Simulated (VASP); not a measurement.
Output of a VASP run:

OSZICAR:
```
...
DAV:  11    -0.256133418279E+02   -0.15124E-04   -0.13843E-03  2464   0.200E-01    0.930E-02
DAV:  12    -0.256133312533E+02    0.10575E-04   -0.31216E-04  2276   0.994E-02    0.220E-02
DAV:  13    -0.256133354024E+02   -0.41491E-05   -0.22813E-05  2306   0.268E-02    0.660E-03
DAV:  14    -0.256133358436E+02   -0.44123E-06   -0.15046E-06  1460   0.628E-03
   1 F= -.25613336E+02 E0= -.25613336E+02  d E =-.256133E+02
       N       E                     dE             d eps       ncg     rms          rms(c)
DAV:   1    -0.256183049629E+02   -0.49696E-02   -0.26604E-01  2064   0.310E+00    0.527E-01
DAV:   2    -0.256148934530E+02    0.34115E-02   -0.12449E-02  2172   0.688E-01    0.148E-01
DAV:   3    -0.256143990899E+02    0.49436E-03   -0.94127E-04  2334   0.267E-01    0.113E-01
DAV:   4    -0.256143210431E+02    0.78047E-04   -0.16064E-04  2225   0.760E-02    0.616E-02
DAV:   5    -0.256142879112E+02    0.33132E-04   -0.43534E-05  2287   0.429E-02    0.211E-02
DAV:   6    -0.256142889872E+02   -0.10760E-05   -0.11510E-05  2229   0.206E-02    0.874E-03
DAV:   7    -0.256142889175E+02    0.69694E-07   -0.36573E-07  1092   0.401E-03
   2 F= -.25614289E+02 E0= -.25614289E+02  d E =-.953074E-03
       N       E                     dE             d eps       ncg     rms          rms(c)
DAV:   1    -0.256456629151E+02   -0.31374E-01   -0.20178E+00  2064   0.853E+00    0.143E+00
DAV:   2    -0.256199617884E+02    0.25701E-01   -0.95287E-02  2138   0.190E+00    0.409E-01
DAV:   3    -0.256162005864E+02    0.37612E-02   -0.72129E-03  2335   0.745E-01    0.312E-01
DAV:   4    -0.256156049647E+02    0.59562E-03   -0.12265E-03  2213   0.211E-01    0.172E-01
DAV:   5    -0.256153342055E+02    0.27076E-03   -0.33714E-04  2270   0.119E-01    0.588E-02
DAV:   6    -0.256153360645E+02   -0.18590E-05   -0.89585E-05  2214   0.575E-02    0.241E-02
DAV:   7    -0.256153356689E+02    0.39563E-06   -0.29414E-06  1638   0.112E-02
   3 F= -.25615336E+02 E0= -.25615336E+02  d E =-.199983E-02
       N       E                     dE             d eps       ncg     rms          rms(c)
DAV:   1    -0.256193631043E+02   -0.40270E-02   -0.10395E-01  2064   0.228E+00    0.481E-01
DAV:   2    -0.256159941501E+02    0.33690E-02   -0.10513E-02  2064   0.698E-01    0.135E-01
DAV:   3    -0.256157591484E+02    0.23500E-03   -0.64892E-04  2240   0.228E-01    0.146E-01
DAV:   4    -0.256157364106E+02    0.22738E-04   -0.75096E-05  2208   0.510E-02    0.758E-02
DAV:   5    -0.256157301157E+02    0.62949E-05   -0.15139E-05  2216   0.309E-02    0.581E-03
DAV:   6    -0.256157309063E+02   -0.79053E-06   -0.42332E-06  1879   0.134E-02
   4 F= -.25615731E+02 E0= -.25615731E+02  d E =-.395237E-03
       N       E                     dE             d eps       ncg     rms          rms(c)
DAV:   1    -0.256228322531E+02   -0.71021E-02   -0.19727E-01  2064   0.313E+00    0.658E-01
DAV:   2    -0.256164647605E+02    0.63675E-02   -0.19884E-02  2064   0.959E-01    0.186E-01
DAV:   3    -0.256160194883E+02    0.44527E-03   -0.12280E-03  2232   0.314E-01    0.201E-01
DAV:   4    -0.256159739828E+02    0.45505E-04   -0.14274E-04  2197   0.704E-02    0.104E-01
DAV:   5    -0.256159598676E+02    0.14115E-04   -0.28590E-05  2215   0.423E-02    0.800E-03
DAV:   6    -0.256159611415E+02   -0.12738E-05   -0.81226E-06  2195   0.184E-02    0.739E-03
DAV:   7    -0.256159610638E+02    0.77641E-07   -0.33196E-07  1065   0.394E-03
   5 F= -.25615961E+02 E0= -.25615961E+02  d E =-.625395E-03
```

**OUTCAR**
```
------------------------ aborting loop because EDIFF is reached ----------------------------------------
  FORCE on cell =-STRESS in cart. coord.  units (eV):
  Direction    XX          YY          ZZ          XY          YZ          ZX
  --------------------------------------------------------------------------------------
  Total       -0.1020849      0.0228335     -0.0524425      0.0000000      0.0000000      0.0000000
  in kB       -1.2524665      0.2801409     -0.6434105      0.0000000      0.0000000      0.0000000
  external PRESSURE =      -0.5385787 kB  Pullay stress =       0.0000000 kB
  volume of cell :      130.59
      direct lattice vectors                 reciprocal lattice vectors
     6.671411923  0.000000000  0.000000000     0.149893308  0.000000000  0.000000000
     0.000000000  5.483673264  0.000000000     0.000000000  0.182359516 -0.000000000
     0.000000000  0.000000000  3.569575387     0.000000000 -0.000000000  0.280145365
 POSITION                                       TOTAL-FORCE (eV/Angst)
 -----------------------------------------------------------------------------------
      4.10525      4.11275      2.66289         0.001573      0.000000      0.002037
      2.56616      1.37092      0.90668        -0.001573     -0.000000     -0.002037
      5.90187      1.37092      0.87811        -0.001573      0.000000      0.002037
      0.76954      4.11275      2.69147         0.001573     -0.000000     -0.002037
      5.75937      4.11275      0.30562         0.004916      0.000000      0.001777
      0.91205      1.37092      3.26395        -0.004916     -0.000000     -0.001777
      4.24775      1.37092      2.09041        -0.004916      0.000000      0.001777
      2.42366      4.11275      1.47916         0.004916     -0.000000     -0.001777
 -----------------------------------------------------------------------------------
    total drift:                               -0.000000      0.000000     -0.000000
  FREE ENERGIE OF THE ION-ELECTRON SYSTEM (eV)
  ---------------------------------------------------
  free  energy   TOTEN  =       -25.6159610638 eV

  energy  without entropy=      -25.6159610638  energy(sigma->0) =      -25.61596106

 reached required accuracy - stopping structural energy minimisation
```
(Selected blocks of OUTCAR.)

**POSCAR**
```
HgO
1
    6.6669504274     0.0000000000     0.0000000000
    0.0000000000     5.5404141659    -0.0000000000
    0.0000000000    -0.0000000000     3.5741013145
Hg O
4 4
Direct
  0.6151145022   0.7500000000   0.7460857874
  0.3848854978   0.2500000000   0.2539142126
  0.8848854978   0.2500000000   0.2460857874
  0.1151145022   0.7500000000   0.7539142126
  0.8631820491   0.7500000000   0.0826842926
  0.1368179509   0.2500000000   0.9173157074
  0.6368179509   0.2500000000   0.5826842926
  0.3631820491   0.7500000000   0.4173157074
```

Problem. Reconstruct the remaining input files.

Solution. One answer among several that fit: the input of the run itself, PBEsol GGA, plane waves, VASP's PBE PAW potentials (set 64).

KPOINTS:
```
Automatic mesh
0
Gamma
3 4 6
0 0 0
```

INCAR:
```
GGA = PS   # PBEsol
EDIFF = 1E-6
LREAL = .FALSE.
PREC = Accurate
LMAXMIX = 6   # l cut-off of mixed one-centre charges
NSW = 60   # most ionic steps
ISMEAR = 0
ENCUT = 520
IBRION = 2   # conjugate gradients
ALGO = Normal   # blocked Davidson
LCHARG = .FALSE.
ISIF = 3
LASPH = .TRUE.   # aspherical one-centre terms
SYSTEM = HgO
SIGMA = 0.05   # width (eV)
EDIFFG = -0.02   # ionic stop
LWAVE = .FALSE.
NELM = 100   # most electronic steps
```

POTCAR, in this order: Hg O (PBE.64 set). Program: vasp_std.

Without a dispersion term in the relaxation, distances and binding between the weakly bound layers, chains or molecules are unreliable, and so is what depends on them.

The structure comes from a computed database's HgO entry (Pnma); how it stands against other phases isn't given here. This run relaxes it. Symmetry was kept, so distortions that lower it aren't found. The start is the result of an earlier pass.
